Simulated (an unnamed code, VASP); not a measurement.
# TiTe2 in two plane-wave programs, part 2 of 2

One calculation is typed for both programs; each brings its own data sets. How far apart do they land? The cell is taken from a series of runs on this material, whose earlier steps may have relaxed, scaled, displaced or heated it; both programs get it as it stands.

VASP 6.6.1 and the unnamed code.

So far: The starting structure; VASP: zone-centre phonons, PBE, pair 1.

### 3. The unnamed code: zone-centre phonons, PBE, pair 1

Level of this step: the unnamed code beside VASP: Kohn-Sham DFT, plane waves, PBE (unnamed code).

The unnamed code runs on its PAW soft_1 files.

The same cell, functional and mesh now go to the unnamed code, which takes its cutoff from its data sets.

Input file input.yaml:

```yaml
crystal:
  lattice:
    - [3.8228259579, 0.0, 0.0]
    - [-1.9114129789, 3.3106643938, 0.0]
    - [0.0, 0.0, 31.0]
  atoms:
    - { symbol: Ti, position: [0.3333333333, 0.6666666667, 0.3225806452] }
    - { symbol: Te, position: [0.6666666667, 0.3333333333, 0.3795285613] }
    - { symbol: Te, position: [0.6666666667, 0.3333333333, 0.265632729] }
  periodic: [true, true, false]
kpoints:
  mp_grid: { grid: [12, 12, 1] }
hamiltonian:
  xc: pbe
  pseudopotentials: { kind: paw, paw: { folder: soft_1 } }
scf:
  occupations: { method: fixed }
output:
  eigenvalues: true
phonons:
  method: dfpt
```

Run with:

```console
> dft run input.yaml --threads 4 --pin off --max-ram 16384MiB --backend cpu --events-out ev --progress --plain --runs-dir out
```

Numbers of over 12 decimals in the logs are rounded to 6 here.

The log of the run:

```text
Warning: crystal.symmetry: narrowed to the stabiliser of the run's FFT grids — unitary ops 12 → 6. A phonons.method: dfpt run fills in the rows of the dynamical matrix that it does not solve by its symmetry operations, which is exact only for operations that map its FFT grids onto themselves: filled in by any other, the frequencies could depend on the order in which like atoms are typed, or, by more than the grids' own error, on where the crystal sits among the grids' points. Excluded: 6 operations. The run can therefore solve more perturbations, solve them on more k-points, or both, and cost more. [rest of the remark cut]
Engine: dft, aarch64-unknown-linux-gnu
Pseudopotentials: kind: paw
Pseudopotential: Ti, paw, valence charge 12, recommended cutoff 420 eV (normal), soft_1/Ti.paw
Pseudopotential: Te, paw, valence charge 16, recommended cutoff 420 eV (normal), soft_1/Te.paw
Functional definition: PBE
  parameter kappa = 0.804
  parameter beta = 0.066725
  exchange = pbe_x(kappa = kappa, mu = beta*pi^2/3)
  correlation = pbe_c(beta = beta)
Crystal: 3 atoms, lattice volume = 392.339 Å³
Basis set: ecut = 420 eV, 7675 PW (Γ), exchange–correlation on 54×54×432 points (8 copies of the dense FFT grid, shifted against one another)
Bands: 27, of which v1, the nominal top of the filled ones, is band 22 counted from 1 (21 counted from 0)
Symmetry: 12 space group operations
k-points: 43 of 144 (irreducible under 2 space group operations, time reversal used)
Non-local potential: Ti, projectors of the file, l = 0: 3, l = 1: 2, l = 2: 3, l = 3: 1
Non-local potential: Te, projectors of the file, l = 0: 2, l = 1: 2, l = 2: 2, l = 3: 1
PAW form: soft (Blöchl's): semilocal exchange-correlation on the pseudo side does not see the compensation charge
PAW one-centre angular grid: Ti, 590 points (default); XC on 64 Gauss nodes
PAW one-centre angular grid: Te, 590 points (default); XC on 64 Gauss nodes
Initial density: superposition of atomic densities (neutral atoms: chi_scale 0, normalization atom)
Initial wavefunctions: pseudopotential atomic-orbital guess
Functional: x = pbe(κ = 0.804, μ = 0.219515), c = pbe(β = 0.066725)
iter 1 solved again at ethr=2.47e-3 eV; its pass at ethr=3.10e-3 eV (dr2=1.09e0 eV) is discarded
SCF iter   1: F=—  HF=-16461.738570 eV  |F-HF|=—  |Δ(HF+E_count)|=         —  Δρ=1.50e-2  dr2=1.09e0  ethr=2.47e-3  ⟨swp⟩=1.6  Hψ=7031  notcnv=0  defer=90
preconditioner: auto → Resta (q_TF=auto, 1.895 Å⁻¹)  ε∞=2.5  [insulator: Δε(μ)=0.317 eV  Ē_g=6.067 eV  n_scr=18 (ndim 8)  ℏωp=7.5 eV  f_vac=0.746  ε∞_Penn≈2.5  vacuum switching on, ρ_ref=2.7e-3 e/Å³]
SCF iter   2: F=—  HF=-16461.535309 eV  |F-HF|=—  |Δ(HF+E_count)|=   2.03e-1  Δρ=7.22e-3  dr2=1.98e-1  ethr=2.47e-3  ⟨swp⟩=3.3  Hψ=2184  notcnv=0  defer=80
SCF iter   3: F=—  HF=-16461.607485 eV  |F-HF|=—  |Δ(HF+E_count)|=   7.22e-2  Δρ=1.00e-2  dr2=8.74e-1  ethr=4.49e-4  ⟨swp⟩=4.7  Hψ=2263  notcnv=0  defer=124  recentre
SCF iter   4: F=—  HF=-16461.525668 eV  |F-HF|=—  |Δ(HF+E_count)|=   8.18e-2  Δρ=2.81e-3  dr2=4.00e-2  ethr=4.49e-4  ⟨swp⟩=4.3  Hψ=2468  notcnv=0  defer=125
SCF iter   5: F=—  HF=-16461.523803 eV  |F-HF|=—  |Δ(HF+E_count)|=   1.86e-3  Δρ=3.96e-4  dr2=5.19e-4  ethr=9.10e-5  ⟨swp⟩=3.1  Hψ=1701  notcnv=0  defer=122
SCF iter   6: F=—  HF=-16461.524018 eV  |F-HF|=—  |Δ(HF+E_count)|=   2.15e-4  Δρ=2.23e-4  dr2=3.54e-4  ethr=1.18e-6  ⟨swp⟩=3.7  Hψ=2538  notcnv=0  defer=128
SCF iter   7: F=—  HF=-16461.523997 eV  |F-HF|=—  |Δ(HF+E_count)|=   2.17e-5  Δρ=4.04e-5  dr2=8.39e-6  ethr=8.05e-7  ⟨swp⟩=2.4  Hψ=1357  notcnv=0  defer=126
SCF iter   8: F=—  HF=-16461.523994 eV  |F-HF|=—  |Δ(HF+E_count)|=   2.97e-6  Δρ=5.99e-6  dr2=2.35e-7  ethr=1.91e-8  ⟨swp⟩=3.1  Hψ=2177  notcnv=0  defer=124
SCF iter   9: F=—  HF=-16461.524057 eV  |F-HF|=—  |Δ(HF+E_count)|=   6.29e-5  Δρ=2.49e-6  dr2=1.95e-8  ethr=5.34e-10  ⟨swp⟩=3.3  Hψ=2129  notcnv=0  defer=123
SCF iter  10: F=—  HF=-16461.524057 eV  |F-HF|=—  |Δ(HF+E_count)|=   1.51e-9  Δρ=1.15e-6  dr2=9.80e-9  ethr=4.44e-11  ⟨swp⟩=3.1  Hψ=2553  notcnv=0  defer=122
SCF iter  11: F=-16461.524057 eV  HF=-16461.524057 eV  |F-HF|=1.82e-11  |Δ(HF+E_count)|=  3.64e-10  Δρ=1.40e-7  dr2=5.68e-11  ethr=1.00e-12  ⟨swp⟩=24.1  Hψ=11935  notcnv=0
SCF 1 converged in 11 iterations: F = -16461.524057 eV  dr2 = 5.68e-11
  greatest PAW one-centre occupation: 0.999 electrons in one spin orbital (limit 2), on the Ti atom at site 0 (counted from 0), in its partial waves of l = 0
DFPT response loops at Γ: preconditioner auto → none (the input reference at scf.mixing.eps_inf says where Resta's filter doesn't serve); β = 0.50; Broyden in place of MSR1
SCF converged after 11 iterations
Free energy (F): -16461.524057 eV
Harris-Foulkes:  -16461.524057 eV  (|F-HF|=1.82e-11)
Internal energy: -16461.524057 eV  (E = F + TS)
E sigma→0 (E₀):  -16461.524057 eV
Fermi energy:    -5.488942 eV
--- Per-component energies (eV) ---
  E_band       = -1333.558651
  E_kinetic    = 622.349978
  E_local      = -86196.854451  (includes V_loc(G=0)·N_el)
  E_nonlocal   = 193.320563
  E_hartree    = 42681.148520
  E_xc         = -359.573809
  E_vxc        = -347.268897  (∫ρ·V_xc dr)
  E_paw        = -10385.668845  (= ΣΔE_a)
  E_vpaw       = -967.402384  (= ΣTr[D̂ρ^β])
  E_aug_tail   = 0.000107  (compensation charges beyond the density's cutoff)
  E_ewald      = 36983.753880
  E_smearing   = -0.000000  (= −TS)
  E_closure    = 0.000000  (closes the sum)
  Σ components = -16461.524057   (vs F -16461.524057, Δ=0.00e0)
--- Band table (eV; the first three rows and the last of 43) ---
  k-point 0: bands = [... 18 lower, -6.2355, -6.1160, -5.4889, -5.4889, -4.4365, -2.7421, -2.7421, -2.6054, ... 1 higher]
  k-point 1: bands = [... 18 lower, -6.2081, -6.1938, -5.5936, -5.5464, -4.4785, -2.9920, -2.8977, -2.7390, ... 1 higher]
  k-point 2: bands = [... 18 lower, -6.5033, -6.1342, -5.8494, -5.7281, -4.6352, -3.2888, -3.2633, -3.0523, ... 1 higher]
  k-point 42: bands = [... 18 lower, -7.9021, -7.4027, -7.2115, -5.8781, -4.8248, -3.7527, -3.5273, -3.0629, ... 1 higher]
--- Phonons (Γ-DFPT): 6 representative perturbations + reference, on 43 of 144 k-points (Σ response iterations 25) ---
  ASR residual: 9.884e-5 → 0.000e0 eV/Å²; symmetrization residual: 4.077e-5 eV/Å²
  The last average, over the group as it would stand without the narrowing to the FFT grids, took up to 2.301e-6 eV/Å² of the zone centre's force constants
  ASR residual per site (eV/Å²): 6.01e-5 9.74e-5 9.88e-5
  Γ frequencies (cm⁻¹): 0.00 0.00 0.00 52.06 52.06 146.08 193.40 193.40 241.89
  non-analytic LO–TO correction: not included (Born effective charges unavailable; polar crystals: no LO–TO splitting at Γ)
```

It took 95 s on 4 threads of Arm Neoverse V1, shared host; peak memory 1.8 GiB.

In the SCF lines HF is the Harris–Foulkes energy and dr2 the Hartree energy of the density residual, in eV; the loop may stop once dr2 is under the threshold and the program's other checks hold. Hψ counts applications of the Hamiltonian.

### 4. Differences

Known differences besides the potentials themselves: fixed occupations in the unnamed code, narrow Gaussian smearing in VASP; the unnamed code cuts the interaction across the vacuum, VASP repeats the sheet without a dipole correction; the data sets hold 44 valence electrons in the unnamed code (on its PAW soft_1 files) and 24 in VASP; the cutoff is 420 eV in the unnamed code and 500 eV in VASP. Total energies have different zeros and are not compared.

Both answers:

```tsv
quantity	unnamed code	VASP	difference
optical mode 1 to 2 (cm⁻¹)	52.1	51.9	+0.36 %
optical mode 3 (cm⁻¹)	146.1	146.3	-0.17 %
optical mode 4 to 5 (cm⁻¹)	193.4	194.0	-0.29 %
optical mode 6 (cm⁻¹)	241.9	242.3	-0.18 %
```

Modes are paired by rising frequency, not by their patterns, so a pair may set unlike modes beside each other; they are those without the splitting of longitudinal modes. Where the cell holds vacuum, a pressure given here is an average over it and none of the material.

### 5. VASP: zone-centre phonons, PBE, pair 2

Second derivatives magnify differences that forces hide, and they need a tight electronic threshold.

Input file INCAR:

```
SYSTEM = TiTe2
PREC = Accurate
ENCUT = 500
EDIFF = 1E-08
NELM = 120
ISMEAR = 0
SIGMA = 0.01
LREAL = .FALSE.
ALGO = Normal
GGA = PE
NBANDS = 18
LASPH = .TRUE.
LORBIT = 11
LWAVE = .FALSE.
LCHARG = .FALSE.
ISIF = 2
IBRION = 8
GGA_COMPAT = .FALSE.
EFERMI = MIDGAP
NELMDL = -8
KPAR = 2
```

Input file POSCAR:

```
TiTe2
1.0
    3.8977833297      0.0000000000      0.0000000000
   -1.9488916648      3.2457494057      0.0000000000
    0.0000000000      0.0000000000     31.0000000000
Ti Te
1 2
Direct
    0.3307326426      0.6614652853      0.3225806452
    0.6679670120      0.3359340240      0.3795320033
    0.6679670120      0.3359340240      0.2656292871
```

Input file KPOINTS:

```
Automatic mesh
0
Gamma
12 12 1
0 0 0
```

PAW data sets: Ti_sv and Te (PBE family, release 64).

Run with:

```console
> mpirun -np 2 vasp_std
```

The log of the run:

```text
[... set-up lines as in an earlier step ...]
 entering main loop
       N       E                     dE             d eps       ncg     rms          rms(c)
DAV:   1     0.147449131889E+03    0.14745E+03   -0.98421E+03  1892   0.932E+02
DAV:   2     0.178744524100E+01   -0.14566E+03   -0.14322E+03  2046   0.217E+02
DAV:   3    -0.172473018071E+02   -0.19035E+02   -0.18825E+02  2910   0.715E+01
DAV:   4    -0.182811992642E+02   -0.10339E+01   -0.10289E+01  2118   0.166E+01
[...]
DAV:  31    -0.158496631191E+02   -0.71198E-07   -0.52588E-11  1192   0.187E-04    0.190E-05
DAV:  32    -0.158496631304E+02   -0.11328E-07    0.81672E-10   918   0.499E-05    0.217E-05
DAV:  33    -0.158496631357E+02   -0.52942E-08    0.85264E-10   890   0.317E-05
   1 F= -.15849663E+02 E0= -.15849663E+02  d E =-.171168E-56
 Linear response reoptimize wavefunctions to high precision
DAV:   1    -0.158496631382E+02   -0.24593E-08    0.87515E-10  1004   0.266E-05
DAV:   2    -0.158496631381E+02    0.45475E-10    0.88450E-10   888   0.825E-06
 Linear response DOF=           6
 Linear response progress:
[...]
RMM:  13    -0.419902928013E-01   -0.11773E-07   -0.90677E-08  4200   0.175E-04    0.167E-05
RMM:  14    -0.419903111687E-01   -0.18367E-07    0.10166E-07  4088   0.992E-05    0.774E-06
RMM:  15    -0.419903027143E-01    0.84544E-08   -0.58224E-08  4118   0.561E-05    0.449E-06
 first order change of Fermi-energy   0.44781E+00
 force on displaced ion       2 direction 2 :  -0.000  -1.832  -0.223
 Linear response progress:
  Degree of freedom:   6/  6
       N       E                     dE             d eps       ncg     rms          rms(c)
RMM:   1    -0.801684984447E-01   -0.80168E-01    0.35899E-02  3677   0.114E+00
RMM:   2    -0.790407020353E-01    0.11278E-02   -0.45481E-03  3376   0.321E-01    0.109E-01
RMM:   3    -0.792251194192E-01   -0.18442E-03   -0.97683E-04  2982   0.229E-01    0.132E-01
RMM:   4    -0.790045568877E-01    0.22056E-03   -0.39541E-04  2973   0.165E-01    0.466E-02
[...]
RMM:  15    -0.790600975799E-01   -0.11768E-06   -0.42014E-07  3847   0.146E-04    0.243E-05
RMM:  16    -0.790601533834E-01   -0.55804E-07   -0.63257E-08  3704   0.115E-04    0.124E-05
RMM:  17    -0.790601514757E-01    0.19077E-08   -0.85041E-08  4006   0.530E-05    0.111E-05
 first order change of Fermi-energy   0.68246E+00
 force on displaced ion       2 direction 3 :  -0.000  -0.187  -7.181
 Linear response finished
```

Parts of OUTCAR (step 5):

```text
  Total       -1.5871169     -0.5696800      0.0394577     -0.0000000      0.0000000      0.0000000
  in kB       -6.4837329     -2.3272721      0.1611935     -0.0000000      0.0000000      0.0000000
  external PRESSURE =      -2.8832705 kB  Pullay stress =       0.0000000 kB

 POSITION                                       TOTAL-FORCE (eV/Angst)
 -----------------------------------------------------------------------------------
     -0.00000      2.14695     10.00000        -0.000000     -0.001651      0.000000
      1.94889      1.09036     11.76549         0.000000      0.000826      0.014794
      1.94889      1.09036      8.23451         0.000000      0.000826     -0.014794
 -----------------------------------------------------------------------------------
    total drift:                                0.000001      0.000538     -0.000052

[... 2 further parts left out ...]
```

### 6. The unnamed code: zone-centre phonons, PBE, pair 2

The same cell, functional, mesh and smearing now go to the unnamed code, which takes its cutoff from its data sets.

The cell is taken from a series of runs on this material, whose earlier steps may have relaxed, scaled, displaced or heated it; both programs get it as it stands.

input.yaml, the sections that differ from step 3:

```yaml
crystal:
  lattice:
    - [3.8977833297, 0.0, 0.0]
    - [-1.9488916648, 3.2457494057, 0.0]
    - [0.0, 0.0, 31.0]
  atoms:
    - { symbol: Ti, position: [0.3307326426, 0.6614652853, 0.3225806452] }
    - { symbol: Te, position: [0.667967012, 0.335934024, 0.3795320033] }
    - { symbol: Te, position: [0.667967012, 0.335934024, 0.2656292871] }
  periodic: [true, true, false]
scf:
  occupations: { method: gaussian, width: 0.01 }
# kpoints, hamiltonian, output, phonons: as in step 3
```

Run with:

```console
> dft run input.yaml --threads 4 --pin off --max-ram 16384MiB --backend cpu --events-out ev --progress --plain --runs-dir out
```

The log of the run:

```text
[...]
Crystal: 3 atoms, lattice volume = 392.188 Å³
Basis set: ecut = 420 eV, 7703 PW (Γ), exchange–correlation on 54×54×432 points (8 copies of the dense FFT grid, shifted against one another)
Bands: 27, of which v1, the nominal top of the filled ones, is band 22 counted from 1 (21 counted from 0)
Symmetry: 4 space group operations
[...]
k-point 2: bands = [... 18 lower, -6.4469, -6.2540, -5.9760, -5.6672, -4.6030, -3.2757, -3.2092, -3.1742, ... 1 higher]
  k-point 42: bands = [... 18 lower, -7.9327, -7.4428, -7.2027, -5.9224, -4.7769, -3.8398, -3.5101, -3.0417, ... 1 higher]
[...]
ASR residual: 4.116e-5 → 0.000e0 eV/Å²; symmetrization residual: 3.650e-5 eV/Å²
[...]
ASR residual per site (eV/Å²): 4.12e-5 2.98e-5 2.77e-5
  Γ frequencies (cm⁻¹): 0.00 0.00 0.00 48.10 54.61 145.64 186.46 197.15 241.63
[...]
[key lines of the parts left out:]
SCF converged after 13 iterations
Free energy (F): -16461.514237 eV
Fermi energy:    -5.281661 eV
```

Wall time 2.5 min (4 threads of Arm Neoverse V1, shared host); peak memory 1.8 GiB.

### 7. Side by side

What differs besides the data sets and the points named for the pairs above, as far as they apply: the data sets hold 44 valence electrons in the unnamed code (on its PAW soft_1 files) and 24 in VASP. Total energies have different zeros and are not compared.

The two programs side by side:

```tsv
quantity	unnamed code	VASP	difference
optical mode 1 (cm⁻¹)	48.1	47.8	+0.3
optical mode 2 (cm⁻¹)	54.6	54.4	+0.46 %
optical mode 3 (cm⁻¹)	145.6	145.9	-0.17 %
optical mode 4 (cm⁻¹)	186.5	186.6	-0.10 %
optical mode 5 (cm⁻¹)	197.2	197.2	-0.02 %
optical mode 6 (cm⁻¹)	241.6	241.8	-0.08 %
```

Modes are paired by rising frequency, not by their patterns, so a pair may set unlike modes beside each other; they are those without the splitting of longitudinal modes. Where the cell holds vacuum, a pressure given here is an average over it and none of the material.

### 8. Summary of results

```json
{"r.m.s. difference of the optical zone-centre modes, each program's sorted by frequency (zone-centre phonons, PBE, pair 1)": "0.40 cm⁻¹", "r.m.s. difference of the optical zone-centre modes, each program's sorted by frequency (zone-centre phonons, PBE, pair 2)": "0.21 cm⁻¹"}
```

What this shows: The r.m.s. difference of the optical zone-centre modes, each program's sorted by frequency is 0.40 cm⁻¹ (zone-centre phonons, PBE, pair 1). The data sets hold unlike numbers of valence electrons (44 in the unnamed code and 24 in VASP), so part of the differences may come from the potentials. How closely two codes agree says nothing of how well the functional describes the real material.

[Lines on the potential files, build, host, timing and source positions are cut from VASP's logs without a mark.]

[Logs are printed without paths, hosts, clocks, repeated set-up lines and the standing remarks that a program may print on its own settings, such as how far it seeks lower states.]

[Hosts, paths, dates, database ids (printed as entryN), source tags and the programs' standing remarks are cut or masked in the printed files.]

[VASP runs that did not converge can be left out without a line of their own.]
